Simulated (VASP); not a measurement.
Given:

```
AgI
1.0
    2.29225    -3.97029     0.00000
    2.29225     3.97029     0.00000
    0.00000     0.00000     7.49175
Ag I
2 2
Direct
  0.66667   0.33333   0.50007
  0.33333   0.66667   0.00007
  0.66667   0.33333   0.87493
  0.33333   0.66667   0.37493
```

Calculation: vdW-DF-cx, VASP's PBE PAW potentials (set 64) (plane waves; VASP). Numerical set-up: 520 eV cut-off, 6×6×4 Γ-centred mesh, tetrahedra with Blöchl corrections, potentials Ag I.

Unless said otherwise, spin-orbit coupling is left out, though it shifts the bands of the heavy elements here.

### Question
Tabulate the total density of states (states/eV per cell) against energy (eV; zero at the valence-band maximum or, without a gap, the Fermi level). Give values at single energies; they are too widely spaced to resolve the narrow d peaks or to be integrated to an electron count.

### Answer

(E (eV), DOS (states/eV)): (-9.94, 0.00); (-9.60, 0.00); (-9.15, 0.00); (-8.81, 0.00); (-8.47, 0.00); (-8.01, 0.00); (-7.67, 0.00); (-7.33, 0.00); (-6.99, 0.00); (-6.53, 0.00); (-6.19, 0.00); (-5.85, 0.00); (-5.40, 0.00); (-5.06, 0.00); (-4.72, 0.00); (-4.26, 15.2); (-3.92, 21.7); (-3.58, 0.00); (-3.12, 37.7); (-2.78, 8.17); (-2.44, 3.75); (-2.10, 3.14); (-1.65, 6.00); (-1.31, 3.61); (-0.97, 6.98); (-0.51, 2.69); (-0.17, 0.80); (0.17, 0.00); (0.63, 0.00); (0.97, 0.00); (1.31, 0.00); (1.76, 0.04); (2.10, 0.14); (2.44, 0.33); (2.78, 0.75); (3.24, 2.87); (3.58, 4.09); (3.92, 2.48); (4.38, 0.10); (4.72, 1.02)
Within 2 eV below the valence-band maximum the largest weight inside VASP's projection spheres is Ag d, then I p.

The compound is AgI in the wurtzite structure. It was relaxed first.
